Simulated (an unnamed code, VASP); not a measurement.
# AlOs (Al-Os-Os-Al stack, (111) layers): VASP beside the unnamed code

One calculation is typed for both programs; each brings its own data sets. How far apart do they land? The cell is taken from a series of runs on this material, whose earlier steps may have relaxed, scaled, displaced or heated it; both programs get it as it stands.

Main program and level: unnamed code; plane waves, with VASP 6.6.1 beside it; PBEsol.

### Step 1. Starting point

The cell holds 4 atoms: 2 Al and 2 Os. Cell: a = 2.734 Å, b = 2.734 Å, c = 37.074 Å, α = 90.0°, β = 90.0°, γ = 120.0°. It derives from AlOs. Vacuum lies along c.

Coordinates:

```xyz
4
Lattice="2.7337 0.0000 0.0000 -1.3669 2.3675 0.0000 0.0000 0.0000 37.0736" Properties=species:S:1:pos:R:3
Al    0.0000    0.0000    5.5887
Al    0.0000    0.0000   12.0481
Os    0.0000    1.5783    7.7621
Os    1.3669    0.7892    9.8747
```

### Step 2. VASP: zone-centre phonons, PBEsol

Second derivatives magnify differences that forces hide, and they need a tight electronic threshold.

Lines of VASP's logs that name or quote its potential files are left out.

Contents of INCAR:

```
SYSTEM = AlOs
PREC = Accurate
ENCUT = 600
EDIFF = 1E-08
NELM = 120
ISMEAR = 1
SIGMA = 0.2
LREAL = .FALSE.
ALGO = Normal
GGA = PS
NBANDS = 17
LASPH = .TRUE.
LORBIT = 11
LWAVE = .FALSE.
LCHARG = .FALSE.
ISIF = 2
IBRION = 8
GGA_COMPAT = .FALSE.
NELMDL = -8
KPAR = 2
```

Contents of POSCAR:

```
AlOs
1.0
    2.7337077863      0.0000000000      0.0000000000
   -1.3668538932      2.3674603895      0.0000000000
    0.0000000000      0.0000000000     37.0736010072
Al Os
2 2
Direct
    0.0000000000      0.0000000000      0.1507457479
    0.0000000000      0.0000000000      0.3249782045
    0.3333333333      0.6666666667      0.2093698240
    0.6666666667      0.3333333333      0.2663541284
```

Contents of KPOINTS:

```
Automatic mesh
0
Gamma
6 6 1
0 0 0
```

PAW data sets: Al and Os (PBE family, release 64).

Run with:

```bash
mpirun -np 2 vasp_std
```

Numbers of over 12 decimals in the logs are rounded to 6 here.

The log of the run:

```text
[banner, memory and clock lines left out]
running    2 mpi-ranks, on    1 nodes
 distrk:  each k-point on    1 cores,    2 groups
 distr:  one band on    1 cores,    1 groups

 POSCAR found type information on POSCAR AlOs
 POSCAR found :  2 types and       4 ions
|                                                                             |
|               ----> ADVICE to this user running VASP <----                  |
|                                                                             |
|     You enforced a specific xc type in the INCAR file but a different       |
|     [... a line on the potential file left out ...]
|     I HOPE YOU KNOW WHAT YOU ARE DOING!                                     |
|                                                                             |

 LDA part: xc-table for (Slater+PW92), standard interpolation
 POSCAR, INCAR and KPOINTS ok, starting setup
 FFT: planning ... GRIDC
 FFT: planning ... GRID_SOFT
 FFT: planning ... GRID
 WAVECAR not read
 entering main loop
       N       E                     dE             d eps       ncg     rms          rms(c)
DAV:   1     0.147981878991E+03    0.14798E+03   -0.81194E+03   238   0.107E+03
DAV:   2    -0.207995849423E+02   -0.16878E+03   -0.15945E+03   367   0.242E+02
DAV:   3    -0.332697455467E+02   -0.12470E+02   -0.12265E+02   321   0.660E+01
DAV:   4    -0.335537755186E+02   -0.28403E+00   -0.28239E+00   298   0.122E+01
DAV:   5    -0.335618721392E+02   -0.80966E-02   -0.80735E-02   359   0.180E+00
DAV:   6    -0.335620641533E+02   -0.19201E-03   -0.19200E-03   362   0.234E-01
DAV:   7    -0.335620759019E+02   -0.11749E-04   -0.11748E-04   384   0.495E-02
DAV:   8    -0.335620760410E+02   -0.13909E-06   -0.13938E-06   361   0.490E-03    0.241E+01
DAV:   9    -0.328240341277E+02    0.73804E+00   -0.13718E+01   350   0.197E+01    0.102E+01
DAV:  10    -0.355835028514E+02   -0.27595E+01   -0.45556E+01   331   0.264E+01    0.922E+00
DAV:  11    -0.315247211785E+02    0.40588E+01   -0.11802E+01   343   0.218E+01    0.900E-01
DAV:  12    -0.315451336790E+02   -0.20413E-01   -0.70954E-01   260   0.503E+00    0.600E-01
DAV:  13    -0.315425411680E+02    0.25925E-02   -0.22972E-02   345   0.101E+00    0.479E-01
DAV:  14    -0.315377499351E+02    0.47912E-02   -0.28239E-02   319   0.764E-01    0.216E-01
[...]
DAV:  26    -0.315372488133E+02   -0.45415E-05   -0.22351E-07   237   0.125E-03    0.331E-04
DAV:  27    -0.315372500558E+02   -0.12425E-05   -0.38149E-08   240   0.876E-04    0.313E-04
DAV:  28    -0.315372510908E+02   -0.10350E-05   -0.32509E-08   221   0.478E-04    0.272E-04
DAV:  29    -0.315372512328E+02   -0.14199E-06   -0.86777E-10   202   0.199E-04    0.139E-04
DAV:  30    -0.315372514852E+02   -0.25239E-06   -0.11980E-09   173   0.142E-04    0.520E-05
DAV:  31    -0.315372515327E+02   -0.47571E-07   -0.11666E-10   182   0.826E-05    0.499E-05
DAV:  32    -0.315372515542E+02   -0.21445E-07   -0.15690E-11   157   0.671E-05    0.164E-05
DAV:  33    -0.315372515609E+02   -0.67707E-08    0.58405E-11   178   0.546E-05
   1 F= -.31537252E+02 E0= -.31533310E+02  d E =-.118246E-01
 Linear response reoptimize wavefunctions to high precision
DAV:   1    -0.315372515647E+02   -0.37971E-08    0.86566E-11   174   0.475E-05
DAV:   2    -0.315372515646E+02    0.12733E-09    0.11370E-10   179   0.202E-05
DAV:   3    -0.315372515647E+02   -0.92768E-10    0.11907E-10   138   0.133E-05
 Linear response DOF=           4
 Linear response progress:
  Degree of freedom:   1/  4
       N       E                     dE             d eps       ncg     rms          rms(c)
RMM:   1    -0.297160753334E-02   -0.29716E-02   -0.28100E-03  1205   0.339E-01
RMM:   2    -0.292499898276E-02    0.46609E-04   -0.92212E-05  1030   0.786E-02    0.449E-02
RMM:   3    -0.287485998785E-02    0.50139E-04   -0.10264E-05  1080   0.211E-02    0.268E-02
RMM:   4    -0.286775162270E-02    0.71084E-05   -0.79321E-06  1081   0.174E-02    0.270E-03
RMM:   5    -0.286861896385E-02   -0.86734E-06   -0.44844E-07  1142   0.403E-03    0.355E-03
RMM:   6    -0.286798498566E-02    0.63398E-06   -0.26041E-07  1154   0.231E-03    0.135E-03
RMM:   7    -0.286746289799E-02    0.52209E-06   -0.18474E-08  1116   0.996E-04    0.359E-04
RMM:   8    -0.286748673695E-02   -0.23839E-07   -0.69111E-09  1195   0.340E-04    0.286E-04
RMM:   9    -0.286725457149E-02    0.23217E-06   -0.74463E-09  1105   0.245E-04    0.494E-05
RMM:  10    -0.286723898315E-02    0.15588E-07   -0.61109E-09  1206   0.719E-05    0.292E-05
RMM:  11    -0.286723461297E-02    0.43702E-08   -0.34228E-09  1169   0.366E-05    0.120E-05
 first order change of Fermi-energy   0.20885E-04
 force on displaced ion       1 direction 1 :  -0.870   0.001  -0.000
 Linear response progress:
  Degree of freedom:   2/  4
       N       E                     dE             d eps       ncg     rms          rms(c)
RMM:   1    -0.242532606113E-01   -0.24253E-01    0.88479E-03   614   0.802E-01
RMM:   2    -0.229901439309E-01    0.12631E-02   -0.12022E-03   342   0.302E-01    0.196E-01
RMM:   3    -0.251688630324E-01   -0.21787E-02   -0.33558E-03   409   0.280E-01    0.277E-01
RMM:   4    -0.231431259699E-01    0.20257E-02   -0.21726E-03   382   0.224E-01    0.144E-01
RMM:   5    -0.235429164597E-01   -0.39979E-03   -0.60664E-04   397   0.123E-01    0.162E-01
RMM:   6    -0.229908116891E-01    0.55210E-03   -0.41764E-04   403   0.958E-02    0.704E-02
RMM:   7    -0.227386882713E-01    0.25212E-03   -0.12907E-04   373   0.661E-02    0.138E-02
RMM:   8    -0.227371465975E-01    0.15417E-05   -0.12450E-05   385   0.196E-02    0.334E-03
RMM:   9    -0.227356582198E-01    0.14884E-05   -0.56453E-07   407   0.378E-03    0.151E-03
RMM:  10    -0.227374672185E-01   -0.18090E-05   -0.54517E-08   380   0.135E-03    0.754E-04
RMM:  11    -0.227390747635E-01   -0.16075E-05   -0.50148E-08   406   0.779E-04    0.335E-04
RMM:  12    -0.227406945598E-01   -0.16198E-05   -0.27637E-08   406   0.505E-04    0.219E-04
RMM:  13    -0.227427036261E-01   -0.20091E-05   -0.19461E-07   426   0.776E-04    0.128E-04
RMM:  14    -0.227431404720E-01   -0.43685E-06    0.64664E-08   427   0.328E-04    0.567E-05
RMM:  15    -0.227432548426E-01   -0.11437E-06   -0.79921E-08   420   0.161E-04    0.354E-05
RMM:  16    -0.227431977140E-01    0.57129E-07   -0.29604E-08   432   0.181E-04    0.278E-05
RMM:  17    -0.227431858606E-01    0.11853E-07   -0.14325E-08   435   0.802E-05    0.106E-05
RMM:  18    -0.227432068875E-01   -0.21027E-07    0.10224E-08   431   0.366E-05    0.666E-06
RMM:  19    -0.227431980098E-01    0.88777E-08    0.11889E-08   431   0.364E-05    0.567E-06
 first order change of Fermi-energy  -0.71459E-01
 force on displaced ion       1 direction 3 :   0.000  -0.000  -4.433
 Linear response progress:
  Degree of freedom:   3/  4
       N       E                     dE             d eps       ncg     rms          rms(c)
RMM:   1    -0.193815192154E+00   -0.19382E+00   -0.11646E-01  1136   0.239E+00
RMM:   2    -0.190870421759E+00    0.29448E-02   -0.26738E-03  1001   0.459E-01    0.138E-01
RMM:   3    -0.189868400978E+00    0.10020E-02   -0.54458E-04  1049   0.131E-01    0.769E-02
RMM:   4    -0.189264421769E+00    0.60398E-03   -0.57706E-04  1050   0.149E-01    0.977E-03
RMM:   5    -0.189313002585E+00   -0.48581E-04   -0.17718E-05  1152   0.244E-02    0.252E-02
RMM:   6    -0.189286364552E+00    0.26638E-04   -0.70623E-06  1135   0.121E-02    0.266E-03
RMM:   7    -0.189283356959E+00    0.30076E-05   -0.80943E-07  1188   0.429E-03    0.277E-03
RMM:   8    -0.189278698161E+00    0.46588E-05   -0.20514E-07  1149   0.225E-03    0.622E-04
RMM:   9    -0.189275211048E+00    0.34871E-05    0.54261E-08  1183   0.903E-04    0.580E-04
RMM:  10    -0.189272939199E+00    0.22718E-05    0.97608E-08  1112   0.615E-04    0.119E-04
RMM:  11    -0.189272493287E+00    0.44591E-06    0.98035E-08  1237   0.144E-04    0.401E-05
RMM:  12    -0.189272424417E+00    0.68870E-07   -0.35054E-08  1217   0.549E-05    0.105E-05
RMM:  13    -0.189272425147E+00   -0.73008E-09   -0.16691E-08  1289   0.224E-05    0.528E-06
 first order change of Fermi-energy   0.32256E-04
 force on displaced ion       3 direction 1 :  -5.298  -0.002  -0.003
 Linear response progress:
  Degree of freedom:   4/  4
       N       E                     dE             d eps       ncg     rms          rms(c)
RMM:   1    -0.303880579023E+00   -0.30388E+00   -0.14465E-01   435   0.256E+00
RMM:   2    -0.294725999756E+00    0.91546E-02   -0.39391E-03   341   0.608E-01    0.294E-01
RMM:   3    -0.294908481826E+00   -0.18248E-03   -0.13883E-03   372   0.216E-01    0.262E-01
RMM:   4    -0.298879137801E+00   -0.39707E-02   -0.25249E-03   422   0.248E-01    0.362E-01
RMM:   5    -0.296115444733E+00    0.27637E-02   -0.21359E-03   426   0.199E-01    0.202E-01
RMM:   6    -0.294487980029E+00    0.16275E-02   -0.96603E-04   396   0.172E-01    0.424E-02
RMM:   7    -0.294549935614E+00   -0.61956E-04   -0.12921E-04   393   0.574E-02    0.410E-02
RMM:   8    -0.294411480279E+00    0.13846E-03   -0.47313E-05   371   0.409E-02    0.394E-03
RMM:   9    -0.294405608777E+00    0.58715E-05   -0.26802E-06   393   0.869E-03    0.274E-03
RMM:  10    -0.294406433957E+00   -0.82518E-06   -0.21077E-07   387   0.294E-03    0.127E-03
RMM:  11    -0.294403614799E+00    0.28192E-05   -0.31721E-08   403   0.911E-04    0.299E-04
RMM:  12    -0.294402983054E+00    0.63175E-06   -0.52880E-09   391   0.621E-04    0.172E-04
RMM:  13    -0.294403011130E+00   -0.28076E-07    0.31238E-08   414   0.202E-04    0.105E-04
RMM:  14    -0.294402960105E+00    0.51025E-07    0.10963E-07   419   0.278E-04    0.738E-05
RMM:  15    -0.294403084064E+00   -0.12396E-06    0.80283E-08   427   0.109E-04    0.406E-05
RMM:  16    -0.294403000845E+00    0.83219E-07    0.30849E-08   427   0.134E-04    0.187E-05
RMM:  17    -0.294402932539E+00    0.68306E-07    0.29927E-08   438   0.817E-05    0.230E-05
RMM:  18    -0.294402927594E+00    0.49449E-08   -0.83528E-09   437   0.412E-05    0.136E-05
 first order change of Fermi-energy   0.23251E+00
 force on displaced ion       3 direction 3 :   0.000  -0.000 -13.988
 Linear response finished
```

From OUTCAR (step 2):

```text
ion  position               nearest neighbor table
   1  0.000  0.000  0.151-   3 2.69   3 2.69   3 2.69
   2  0.000  0.000  0.325-   4 2.69   4 2.69   4 2.69
   3  0.333  0.667  0.209-   4 2.64   4 2.64   4 2.64   1 2.69   1 2.69   1 2.69
   4  0.667  0.333  0.266-   3 2.64   3 2.64   3 2.64   2 2.69   2 2.69   2 2.69

  LATTYP: Found a hexagonal cell.
 ALAT       =     2.7337077863
 C/A-ratio  =    13.5616546849

 Subroutine GETGRP returns: Found 12 space group operations
 (whereof  6 operations were pure point group operations)

The static configuration has the point symmetry C_3v.
 The point group associated with its full space group is D_3d.

 Found      7 irreducible k-points:

   k-points           NKPTS =      7   k-points in BZ     NKDIM =      7   number of bands    NBANDS=     17

   dimension x,y,z NGX =    24 NGY =   24 NGZ =  300
   dimension x,y,z NGXF=    48 NGYF=   48 NGZF=  600

   ENCUT  =  600.0 eV  44.10 Ry    6.64 a.u.   5.46  5.46 74.05*2*pi/ulx,y,z

   NELECT =      22.0000    total number of electrons

 k-points in reciprocal lattice and weights: Automatic mesh
   0.00000000  0.00000000  0.00000000       0.028
   0.16666667  0.00000000  0.00000000       0.167
   0.33333333 -0.00000000  0.00000000       0.167
   0.50000000  0.00000000  0.00000000       0.083
   0.16666667  0.16666667  0.00000000       0.167
   0.33333333  0.16666667  0.00000000       0.333
   0.33333333  0.33333333  0.00000000       0.056

 average (electrostatic) potential at core
       1 -81.4224       2 -81.4224       3 -53.2180       4 -53.2180

  Total        0.4985056      0.4985056     -0.0815097     -0.0000000      0.0000000      0.0000000
  in kB        3.3287488      3.3287488     -0.5442773     -0.0000000      0.0000000      0.0000000
  external PRESSURE =       2.0377401 kB  Pullay stress =       0.0000000 kB

  energy-cutoff  :      600.00
  volume of cell :      239.94
      direct lattice vectors                 reciprocal lattice vectors
     2.733707786  0.000000000  0.000000000     0.365803545  0.211196775  0.000000000
    -1.366853893  2.367460390  0.000000000     0.000000000  0.422393551  0.000000000
     0.000000000  0.000000000 37.073601007     0.000000000  0.000000000  0.026973371

 POSITION                                       TOTAL-FORCE (eV/Angst)
 -----------------------------------------------------------------------------------
      0.00000      0.00000      5.58869        -0.000000      0.000000      0.120707
      0.00000      0.00000     12.04811         0.000000      0.000000     -0.120707
     -0.00000      1.57831      7.76209        -0.000000      0.000000     -0.334624
      1.36685      0.78915      9.87471         0.000000     -0.000000      0.334624
 -----------------------------------------------------------------------------------
    total drift:                               -0.000000     -0.000000      0.000010

 Eigenvectors and eigenvalues of the dynamical matrix
 ----------------------------------------------------

   1 f  =    6.900442 THz    43.356753 2PiTHz  230.173955 cm-1    28.537920 meV
             X         Y         Z           dx          dy          dz
      0.000000  0.000000  5.588688    -0.000000    0.000000   -0.662372
      0.000000  0.000000 12.048112    -0.000000    0.000000   -0.662372
     -0.000000  1.578307  7.762093    -0.000000    0.000000    0.247514
      1.366854  0.789153  9.874707     0.000000   -0.000000    0.247514

   2 f  =    6.401966 THz    40.224736 2PiTHz  213.546584 cm-1    26.476390 meV
             X         Y         Z           dx          dy          dz
      0.000000  0.000000  5.588688    -0.000000    0.000000   -0.638554
      0.000000  0.000000 12.048112    -0.000000    0.000000    0.638554
     -0.000000  1.578307  7.762093    -0.000000    0.000000    0.303726
      1.366854  0.789153  9.874707     0.000000   -0.000000   -0.303726

   3 f  =    5.258812 THz    33.042089 2PiTHz  175.415078 cm-1    21.748688 meV
             X         Y         Z           dx          dy          dz
      0.000000  0.000000  5.588688    -0.000000   -0.000000   -0.303726
      0.000000  0.000000 12.048112    -0.000000    0.000000    0.303726
     -0.000000  1.578307  7.762093    -0.000000    0.000000   -0.638554
      1.366854  0.789153  9.874707     0.000000   -0.000000    0.638554

   4 f  =    3.532249 THz    22.193775 2PiTHz  117.823142 cm-1    14.608201 meV
             X         Y         Z           dx          dy          dz
      0.000000  0.000000  5.588688     0.041306   -0.087127    0.000000
      0.000000  0.000000 12.048112    -0.041306    0.087127   -0.000000
     -0.000000  1.578307  7.762093    -0.300087    0.632970   -0.000000
      1.366854  0.789153  9.874707     0.300087   -0.632970   -0.000000

   5 f  =    3.532249 THz    22.193775 2PiTHz  117.823142 cm-1    14.608201 meV
             X         Y         Z           dx          dy          dz
      0.000000  0.000000  5.588688     0.087127    0.041306   -0.000000
      0.000000  0.000000 12.048112    -0.087127   -0.041306    0.000000
     -0.000000  1.578307  7.762093    -0.632970   -0.300087   -0.000000
      1.366854  0.789153  9.874707     0.632970    0.300087    0.000000

   6 f  =    3.153095 THz    19.811482 2PiTHz  105.175938 cm-1    13.040148 meV
             X         Y         Z           dx          dy          dz
      0.000000  0.000000  5.588688    -0.283402    0.597758   -0.000000
      0.000000  0.000000 12.048112    -0.283402    0.597758    0.000000
     -0.000000  1.578307  7.762093     0.106988   -0.225661   -0.000000
      1.366854  0.789153  9.874707     0.106988   -0.225661   -0.000000

   7 f  =    3.153095 THz    19.811482 2PiTHz  105.175938 cm-1    13.040148 meV
             X         Y         Z           dx          dy          dz
      0.000000  0.000000  5.588688     0.597758    0.283402    0.000000
      0.000000  0.000000 12.048112     0.597758    0.283402   -0.000000
     -0.000000  1.578307  7.762093    -0.225661   -0.106988    0.000000
      1.366854  0.789153  9.874707    -0.225661   -0.106988   -0.000000

   8 f  =    2.638691 THz    16.579384 2PiTHz   88.017255 cm-1    10.912744 meV
             X         Y         Z           dx          dy          dz
      0.000000  0.000000  5.588688     0.300093   -0.632967    0.000000
      0.000000  0.000000 12.048112    -0.300093    0.632967   -0.000000
     -0.000000  1.578307  7.762093     0.041307   -0.087126    0.000000
      1.366854  0.789153  9.874707    -0.041307    0.087126    0.000000

   9 f  =    2.638691 THz    16.579384 2PiTHz   88.017255 cm-1    10.912744 meV
             X         Y         Z           dx          dy          dz
      0.000000  0.000000  5.588688    -0.632967   -0.300093   -0.000000
      0.000000  0.000000 12.048112     0.632967    0.300093    0.000000
     -0.000000  1.578307  7.762093    -0.087126   -0.041307   -0.000000
      1.366854  0.789153  9.874707     0.087126    0.041307    0.000000

  10 f/i=    0.002414 THz     0.015169 2PiTHz    0.080531 cm-1     0.009985 meV
             X         Y         Z           dx          dy          dz
      0.000000  0.000000  5.588688    -0.103027   -0.227497   -0.000000
      0.000000  0.000000 12.048112    -0.103027   -0.227497   -0.000000
     -0.000000  1.578307  7.762093    -0.272909   -0.602620   -0.000000
      1.366854  0.789153  9.874707    -0.272909   -0.602620   -0.000000

  11 f/i=    0.002414 THz     0.015169 2PiTHz    0.080531 cm-1     0.009985 meV
             X         Y         Z           dx          dy          dz
      0.000000  0.000000  5.588688    -0.227497    0.103027    0.000000
      0.000000  0.000000 12.048112    -0.227497    0.103027    0.000000
     -0.000000  1.578307  7.762093    -0.602620    0.272909    0.000000
      1.366854  0.789153  9.874707    -0.602620    0.272909    0.000000

  12 f/i=    0.017899 THz     0.112463 2PiTHz    0.597046 cm-1     0.074024 meV
             X         Y         Z           dx          dy          dz
      0.000000  0.000000  5.588688    -0.000000    0.000000   -0.247514
      0.000000  0.000000 12.048112    -0.000000    0.000000   -0.247514
     -0.000000  1.578307  7.762093    -0.000000    0.000000   -0.662372
      1.366854  0.789153  9.874707    -0.000000    0.000000   -0.662372

 ELASTIC MODULI CONTR FROM IONIC RELAXATION (kBar)
 Direction    XX          YY          ZZ          XY          YZ          ZX
 --------------------------------------------------------------------------------
 XX        -287.7797   -173.2327   -422.8004      0.0000     14.7974     -0.0000
 YY        -173.2327   -287.7797   -422.8004      0.0000    -14.7974      0.0000
 ZZ        -422.8004   -422.8004   -805.5862      0.0000      0.0000     -0.0000
 XY           0.0000      0.0000      0.0000    -57.2735      0.0000     12.5499
 YZ          14.7974    -14.7974      0.0000      0.0000   -150.3641      0.0000
 ZX          -0.0000      0.0000     -0.0000     12.5499      0.0000   -270.9789
 --------------------------------------------------------------------------------
```

(Continued in part 2 of 2.)

[Lines on the potential files, build, host, timing and source positions are cut from VASP's logs without a mark.]

[Logs are printed without paths, hosts, clocks, repeated set-up lines and the standing remarks that a program may print on its own settings, such as how far it seeks lower states.]

[Hosts, paths, dates, database ids (printed as entryN), source tags and the programs' standing remarks are cut or masked in the printed files.]

[VASP runs that did not converge can be left out without a line of their own.]
